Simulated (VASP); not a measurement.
An input for the unnamed code (written as the equivalent of a VASP run, and not itself run):

Unnamed-code input:
```yaml
crystal:
  lattice:
    - [0.0000000, 3.2816170, 3.2816170]
    - [3.2816170, 0.0000000, 3.2816170]
    - [3.2816170, 3.2816170, 0.0000000]
  atoms:
    - { symbol: Ag, position: [1.0000000, 1.0000000, 0.0000000] }
    - { symbol: I, position: [0.2500000, 0.2500000, 0.2500000] }
kpoints:
  mp_grid: { grid: [6, 6, 6] }
hamiltonian:
  xc: r2scan
  pseudopotentials: { kind: paw }
scf:
  occupations: { method: gaussian, width: 0.05 }
  max_iter: 100
relax:
  max_steps: 60
  f_tol: 0.01
  cell: {}
output: { forces: true, stress: true, eigenvalues: true }
```

**Question.** Write the VASP files for the same calculation (r2SCAN).

**Answer.** This is not unique; one that fits is 
### INCAR
```
ENCUT = 400
SYSTEM = AgI
LASPH = .TRUE.
ISMEAR = 0
ALGO = Normal
LCHARG = .FALSE.
LWAVE = .FALSE.
IBRION = 2   ! conjugate gradients
EDIFF = 1E-6   ! SCF stop (eV)
LMAXMIX = 4   ! l cut-off of mixed one-centre charges
SIGMA = 0.05   ! width (eV)
METAGGA = R2SCAN
NELM = 100   ! most electronic steps
NSW = 60
ISIF = 3   ! ions, shape and volume
EDIFFG = -0.01   ! ionic stop
LMIXTAU = .TRUE.
PREC = Accurate
LREAL = .FALSE.   ! projection in real space or not
```

### KPOINTS
```
kpoints
0
G
  6 6 6
0 0 0
```

File POSCAR:
```
AgI
1
   -0.0000000000     3.2816170337     3.2816170337
    3.2816170337     0.0000000000     3.2816170337
    3.2816170337     3.2816170337     0.0000000000
Ag I
1 1
Direct
  1.0000000000   1.0000000000   0.0000000000
  0.2500000000   0.2500000000   0.2500000000
```

POTCAR, in this order: Ag I (PBE.64 set). Program: vasp_std.

The two are equivalent in intent, not identical: each code has its own PAW files, so the cut-off isn't converted (ENCUT is set for VASP's; basis.ecutwfc is left out, and the unnamed code then takes the one that its files recommend); the unnamed code stops its SCF on the density residual and VASP on the energy change (EDIFF).

The compound is AgI in the zinc blende structure, whereas wurtzite is the usual form. It was relaxed first. The start is the result of an earlier pass.
